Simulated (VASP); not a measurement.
# CaTiF6 (P1) in VASP: single point with PBEsol

Aim: the single point of CaTiF6 with PBEsol.

Everything below comes from runs of VASP 6.6.1. Logs are shortened: lines on timing, memory, paths and dates and some standing lists are left out, and cuts for length are marked.

## Step 1: The cell of the first run

The typed cell holds 8 atoms: a = 4.318 Å, b = 5.288 Å, c = 5.672 Å, α = 74.02°, β = 73.07°, γ = 104.78°.

## Step 2: Single point, PBEsol

INCAR

```
SYSTEM = CaTiF6
PREC = Accurate ; ENCUT = 600
EDIFF = 1E-6 ; ISMEAR = -1
SIGMA = 0.05 ; LREAL = .False.
LASPH = .True. ; NELM = 120
ALGO = Normal ; ISIF = 2
LWAVE = .False. ; LCHARG = .False.
GGA = PS ; NBANDS = 42
GGA_COMPAT = .False.
```

KPOINTS

```
regular mesh
0
Gamma
  6 4 4
  0 0 0
```

POSCAR

```
CaTiF6
1.0
    4.2378350822     -0.8294263403      0.0407757691
   -0.8280559999      3.0047441979      4.2717425524
    0.9863243017     -3.3424213122      4.4750632542
Ca Ti F
1 1 6
Direct
    0.4428783636      0.4265297890      0.4067281732
    0.0323178726      1.0956088302      1.0717767566
   -0.2185780658      0.8191475933      0.4210567388
    0.0390891235      0.3911812401      0.7997832267
   -0.0179092895      0.3585262593      0.2597444371
    0.7459758117      0.8158581434      0.0118221245
    0.3752721068      0.0904093140      0.7872441752
    0.4062766889      0.1236300374      0.1931384736
```

Potentials or basis: VASP PAW PBE potentials, release 64 (Ca_sv, Ti_sv, F).

Command:

```bash
$ cat potpaw_PBE.64/Ca_sv/POTCAR potpaw_PBE.64/Ti_sv/POTCAR potpaw_PBE.64/F/POTCAR > POTCAR
$ mpirun -np 1 vasp_std > vasp.out
```

OUTCAR:

```text
SYSTEM = CaTiF6
   PREC = Accurate
   ENCUT = 600
   EDIFF = 1E-6
   ISMEAR = -1
   LREAL = .False.
   LASPH = .True.
   NELM = 120
   ISIF = 2
   GGA = PS

 ion  position               nearest neighbor table
   1  0.443  0.427  0.407-   3 2.25   8 2.26   7 2.27   6 2.31   4 2.32   5 2.36   5 2.39
   2  0.032  0.096  0.072-   6 1.85   4 1.86   7 1.86   3 1.89   8 1.92   5 1.99
   3  0.781  0.819  0.421-   2 1.89   1 2.25
   4  0.039  0.391  0.800-   2 1.86   1 2.32
   5  0.982  0.359  0.260-   2 1.99   1 2.36   1 2.39
   6  0.746  0.816  0.012-   2 1.85   1 2.31
   7  0.375  0.090  0.787-   2 1.86   1 2.27
   8  0.406  0.124  0.193-   2 1.92   1 2.26

  LATTYP: Found a triclinic cell.
 ALAT       =     6.0456903316
 B/A-ratio  =     0.9381776427
 C/A-ratio  =     1.2625794255
 COS(alpha) =     0.0259111850
 COS(beta)  =     0.5546938435
 COS(gamma) =     0.7301143041

  Lattice vectors:

 A1 = (  -3.2515107805,  -2.5129949719,   4.4342874851)
 A2 = (   0.9863243017,  -3.3424213122,   4.4750632542)
 A3 = (  -5.0658910821,   3.8341705382,   4.2309667833)

Analysis of symmetry for initial positions (statically):
=====================================================================
 Subroutine PRICEL returns:
 Original cell was already a primitive cell.

 Routine SETGRP: Setting up the symmetry group for a
 triclinic supercell.

 Subroutine GETGRP returns: Found  1 space group operations
 (whereof  1 operations were pure point group operations)
 out of a pool of  2 trial point group operations.

The static configuration has the point symmetry C_1 .

Analysis of symmetry for dynamics (positions and initial velocities):
=====================================================================
 Subroutine PRICEL returns:
 Original cell was already a primitive cell.

 Routine SETGRP: Setting up the symmetry group for a
 triclinic supercell.

 Subroutine GETGRP returns: Found  1 space group operations
 (whereof  1 operations were pure point group operations)
 out of a pool of  2 trial point group operations.

The dynamic configuration has the point symmetry C_1 .

 Subroutine INISYM returns: Found  1 space group operations
 (whereof  1 operations are pure point group operations),
 and found     1 'primitive' translations

----------------------------------------------------------------------------------------

                                     Primitive cell

  volume of cell :     110.9152

  direct lattice vectors                    reciprocal lattice vectors
     4.237835082 -0.829426340  0.040775769     0.249960160  0.071396218 -0.001766576
    -0.828056000  3.004744198  4.271742552     0.032235845  0.170620079  0.120331079
     0.986324302 -3.342421312  4.475063254    -0.033048818 -0.163518647  0.108612686

  length of vectors
     4.318432227  5.287905906  5.671931504     0.259962733  0.211257970  0.199066039

  position of ions in fractional coordinates (direct lattice)
     0.442878364  0.426529789  0.406728173
     0.032317873  0.095608830  0.071776757
     0.781421934  0.819147593  0.421056739
     0.039089123  0.391181240  0.799783227
     0.982090711  0.358526259  0.259744437
     0.745975812  0.815858143  0.011822125
     0.375272107  0.090409314  0.787244175
     0.406276689  0.123630037  0.193138474

  ion indices of the primitive-cell ions
   primitive index   ion index
                 1           1
                 2           2
                 3           3
                 4           4
                 5           5
                 6           6
                 7           7
                 8           8

----------------------------------------------------------------------------------------

 KPOINTS: regular mesh

Automatic generation of k-mesh.
 Grid dimensions read from file:
 generate k-points for:    6    4    4

 Generating k-lattice:

  Cartesian coordinates                     Fractional coordinates (reciprocal lattice)
     0.041660027  0.011899370 -0.000294429     0.166666667  0.000000000 -0.000000000
     0.008058961  0.042655020  0.030082770     0.000000000  0.250000000  0.000000000
    -0.008262204 -0.040879662  0.027153172    -0.000000000  0.000000000  0.250000000

  Length of vectors
     0.043327122  0.052814492  0.049766510

  Shift w.r.t. Gamma in fractional coordinates (k-lattice)
     0.000000000  0.000000000  0.000000000

 Subroutine IBZKPT returns following result:
 ===========================================

 Found     52 irreducible k-points:

 Following reciprocal coordinates:
            Coordinates               Weight
  0.000000  0.000000  0.000000      1.000000
  0.166667  0.000000  0.000000      2.000000
  0.333333  0.000000 -0.000000      2.000000
  0.500000 -0.000000  0.000000      1.000000
 -0.000000  0.250000 -0.000000      2.000000
  0.166667  0.250000  0.000000      2.000000
[... 16 lines left out ...]
  0.333333  0.250000  0.250000      2.000000
  0.500000  0.250000  0.250000      2.000000
 [... further k-points ...]
   k-points           NKPTS =     52   k-points in BZ     NKDIM =     52   number of bands    NBANDS=     42
   number of dos      NEDOS =    301   number of ions     NIONS =      8
   total plane-waves  NPLWV =  72576
   dimension x,y,z NGX =    36 NGY =   42 NGZ =   48
   dimension x,y,z NGXF=    72 NGYF=   84 NGZF=   96
   ions per type =               1   1   6
   NGX,Y,Z   is equivalent  to a cutoff of  13.86, 13.20, 14.07 a.u.
   NGXF,Y,Z  is equivalent  to a cutoff of  27.72, 26.41, 28.14 a.u.
 SYSTEM =  CaTiF6
   PREC   = accura    normal or accurate (medium, high low for compatibility)
   ISTART =      0    job   : 0-new  1-cont  2-samecut
   ICHARG =      2    charge: 1-file 2-atom 10-const
   ISPIN  =      1    spin polarized calculation?
   LNONCOLLINEAR =      F non collinear calculations
   LSORBIT =      F    spin-orbit coupling
   LASPH  =      T    aspherical Exc in radial PAW
   ENCUT  =  600.0 eV  44.10 Ry    6.64 a.u.   8.62 10.56 11.33*2*pi/ulx,y,z
   NELM   =    120;   NELMIN=  2; NELMDL= -5     # of ELM steps
   EDIFF  = 0.1E-05   stopping-criterion for ELM
   LREAL  =      F    real-space projection
   EDIFFG = 0.1E-04   stopping-criterion for IOM
   NSW    =      0    number of steps for IOM
   IBRION =     -1    ionic relax: 0-MD 1-quasi-New 2-CG
   NFREE  =      0    steps in history (QN), initial steepest desc. (CG)
   ISIF   =      2    stress and relaxation
   ISYM   =      2    0-nonsym 1-usesym 2-fastsym
   POTIM  = 0.5000    time-step for ionic-motion
   TEBEG  =    0.0;   TEEND  =   0.0 temperature during run
   PSTRESS=    0.0 pullay stress
   NELECT =      64.0000    total number of electrons
   NUPDOWN=      -1.0000    fix difference up-down
   EMIN   =  10.00;   EMAX   =-10.00  energy-range for DOS
   EFERMI =   0.00;   METHOD = LEGACY
   ISMEAR =    -1;   SIGMA  =   0.05  broadening in eV -4-tet -1-fermi 0-gaus
   EFERMI_NEDOS =   21; number of points for ismear=-14 and -15
   IALGO  =     38    algorithm
   IMIX   =      4    mixing-type and parameters
     AMIX     =   0.40;   BMIX     =  1.00
     AMIX_MAG =   1.60;   BMIX_MAG =  1.00
  volume/ion in A,a.u.               =      13.86        93.56
  Fermi-wavevector in a.u.,A,eV,Ry     =   1.362922  2.575550 25.273603  1.857557
  Thomas-Fermi vector in A             =   2.489370
   LORBIT       =      0    0 simple, 1 ext, 2 COOP (PROOUT), +10 PAW based schemes
   GGA     = PS    functional components
   LHFCALC =     F    Hartree Fock is set to
   AEXX    =    0.0000 exact exchange contribution
   IVDW    =     0    specifies the selected vdW correction
   LEPSILON=     F    determine dielectric tensor
   LRPA    =     F    only Hartree local field effects (RPA)
 non-spin polarized calculation
  energy-cutoff  :      600.00
  volume of cell :      110.92
 maximum number of plane-waves:      3724
 NGX is ok and might be reduce to    36
   NGX = 17   NGY = 21   NGZ = 23

 number of electron      64.0000005 magnetization

 Free energy of the ion-electron system (eV)
  ---------------------------------------------------
  ext. energy  EPLUGINS =         0.00000000
  ---------------------------------------------------
  free energy    TOTEN  =       -50.53921995 eV

  energy without entropy =      -50.53921995  energy(sigma->0) =      -50.53921995

 E-fermi :  -0.7574     XC(G=0):  -9.2525

 val. band max:       -1.9047476940   @ k =   0.5000  -0.0000   0.0000
 cond. band min:       2.5335793783   @ k =   0.5000  -0.0000   0.0000
 fundamental gap:      4.4383270724
 Fermi energy:        -0.7573526021

 k-point     1 :       0.0000    0.0000    0.0000
  band No.  band energies     occupation
      1     -57.3244      2.00000
      2     -37.9197      2.00000
      3     -33.7841      2.00000
      4     -33.7683      2.00000
      5     -33.7309      2.00000
      6     -22.5434      2.00000
[... 34 lines left out ...]
     41       7.9251      0.00000
     42       8.4233      0.00000

 k-point     2 :       0.1667    0.0000    0.0000
  band No.  band energies     occupation
      1     -57.3244      2.00000
      2     -37.9189      2.00000
      3     -33.7837      2.00000
      4     -33.7697      2.00000
      5     -33.7333      2.00000
      6     -22.5263      2.00000
[... 34 lines left out ...]
     41       7.9773      0.00000
     42       8.3035      0.00000

 k-point     3 :       0.3333    0.0000   -0.0000
  band No.  band energies     occupation
      1     -57.3242      2.00000
      2     -37.9174      2.00000
      3     -33.7829      2.00000
      4     -33.7734      2.00000
      5     -33.7374      2.00000
      6     -22.4821      2.00000
[... 897 lines left out ...]
      4     -33.7732      2.00000
      5     -33.7375      2.00000
      6     -22.4913      2.00000
[... 34 lines left out ...]
     41       8.0276      0.00000
     42       8.4706      0.00000

 k-point    24 :       0.5000    0.2500    0.2500
  band No.  band energies     occupation
      1     -57.3242      2.00000
      2     -37.9166      2.00000
      3     -33.7824      2.00000
      4     -33.7757      2.00000
      5     -33.7391      2.00000
      6     -22.4135      2.00000
[... 34 lines left out ...]
     41       8.2325      0.00000
     42       8.6077      0.00000

 [... further k-points ...]

------------------------ aborting loop because EDIFF is reached ----------------------------------------

  FORCE on cell =-STRESS in cart. coord.  units (eV):
  Direction    XX          YY          ZZ          XY          YZ          ZX
  --------------------------------------------------------------------------------------
  -------------------------------------------------------------------------------------
  Total        0.1727109      0.3686896      0.3288931      0.0615317     -0.0675109      0.0780449
  in kB        2.4948204      5.3257447      4.7508815      0.8888289     -0.9751988      1.1273631
  external PRESSURE =       4.1904822 kB  Pullay stress =       0.0000000 kB

 VOLUME and BASIS-vectors are now :
 -----------------------------------------------------------------------------
  energy-cutoff  :      600.00
  volume of cell :      110.92
      direct lattice vectors                 reciprocal lattice vectors
     4.237835082 -0.829426340  0.040775769     0.249960160  0.071396218 -0.001766576
    -0.828056000  3.004744198  4.271742552     0.032235845  0.170620079  0.120331079
     0.986324302 -3.342421312  4.475063254    -0.033048818 -0.163518647  0.108612686

 POSITION                                       TOTAL-FORCE (eV/Angst)
 -----------------------------------------------------------------------------------
      1.92482     -0.44518      3.66022        -0.011849      0.002093     -0.002840
      0.12858      0.02057      0.73094        -0.016823     -0.021345      0.096030
      3.04854      0.40585      5.41531        -0.008823     -0.082007      0.043655
      0.63058     -1.53023      5.25170        -0.044976      0.113040      0.016444
      4.12125     -0.60547      2.73395        -0.010368      0.009942      0.043505
      2.49741      1.79320      3.56846        -0.069376     -0.007634     -0.107425
      2.29196     -2.67091      3.92447         0.086790      0.016251     -0.085599
      1.80986     -0.61105      1.40899         0.075425     -0.030340     -0.003772
 -----------------------------------------------------------------------------------
    total drift:                               -0.000347      0.000088     -0.001006

  FREE ENERGIE OF THE ION-ELECTRON SYSTEM (eV)
  ---------------------------------------------------
  free  energy   TOTEN  =       -50.5392199463 eV

  energy  without entropy=      -50.5392199462  energy(sigma->0) =      -50.53921995
```

Run time: 10 min. Hardware: 1 thread of Oxide Virtual Turin-like, shared host; peak memory 0.39 GiB.

What came out:

- Free energy: -50.5392 eV
- Pressure: 0.4 GPa
- Largest force: 0.128 eV/Å
- Band gap on the k mesh: 4.44 eV

Forces in eV/Å, atoms in the order of the input:
```
Ca  -0.012  0.002 -0.003
Ti  -0.017 -0.021  0.096
F   -0.009 -0.082  0.044
F   -0.045  0.113  0.016
F   -0.010  0.010  0.044
F   -0.069 -0.008 -0.107
F    0.087  0.016 -0.086
F    0.075 -0.030 -0.004
```

Stress tensor (GPa, compression positive):
```
 0.25  0.09  0.11
 0.09  0.53 -0.10
 0.11 -0.10  0.48
```

Levels at points of the mesh, in eV from the valence-band top:
```csv
k point,band 28,band 29,band 30,band 31,band 32,band 33,band 34,band 35,band 36,band 37
"(0.00, 0.00, 0.00)",-0.70,-0.63,-0.46,-0.23,-0.17,4.71,4.80,5.02,6.37,6.75
"(0.50, 0.00, 0.00)",-0.72,-0.53,-0.41,-0.29,0.00,4.44,4.86,5.26,6.26,6.82
"(0.00, 0.50, 0.00)",-0.70,-0.64,-0.56,-0.25,-0.13,4.63,4.79,5.00,6.41,6.79
"(0.50, 0.50, 0.00)",-0.79,-0.55,-0.35,-0.26,-0.10,4.46,4.85,5.25,6.20,6.77
"(0.00, 0.00, 0.50)",-0.71,-0.62,-0.51,-0.35,-0.30,4.70,4.85,5.05,6.35,6.68
"(0.50, 0.00, 0.50)",-0.83,-0.63,-0.47,-0.39,-0.11,4.51,4.89,5.35,6.19,6.74
"(0.00, 0.50, 0.50)",-0.82,-0.61,-0.58,-0.36,-0.22,4.68,4.87,5.06,6.37,6.63
"(0.50, 0.50, 0.50)",-0.71,-0.52,-0.50,-0.29,-0.16,4.47,4.92,5.34,6.22,6.63
```

Caveat: the PAW data sets were made with another functional, which shifts forces and pressure a little. A k mesh can miss the band edges.
